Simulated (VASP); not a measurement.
Given:

```yaml
crystal:
  lattice:
    - [0.00000, 2.24767, 2.24767]
    - [2.24767, 0.00000, 2.24767]
    - [2.24767, 2.24767, 0.00000]
  atoms:
    - { symbol: Ga, position: [0.97775, 0.02225, 0.02225] }
    - { symbol: N, position: [0.25000, 0.25000, 0.25000] }
```

Method: PBEsol GGA, VASP's PBE PAW potentials (set 64) (plane waves; VASP 6.6.1). Numerical set-up: 600 eV cut-off, 10×10×10 Γ-centred mesh, Gaussian smearing of 0.050 eV, potentials Ga_d N.

### Question
Give the force on each atom (eV/Å).

### Answer

```json
[
 {"atom": "Ga1", "Fx": "-1.209", "Fy": "0.000", "Fz": "0.000"},
 {"atom": "N2", "Fx": "1.209", "Fy": "0.000", "Fz": "0.000"}
]
```

### Question
Give the stress tensor in GPa (positive for a compressed cell).

### Answer

```
0.03  0.00  0.00
0.00  1.39  5.89
0.00  5.89  1.39
```
The pressure is its mean diagonal, 0.94 GPa.

The compound is GaN in the zinc blende structure, a metastable form; wurtzite is the usual one. This cell was strained or had an atom moved on purpose.
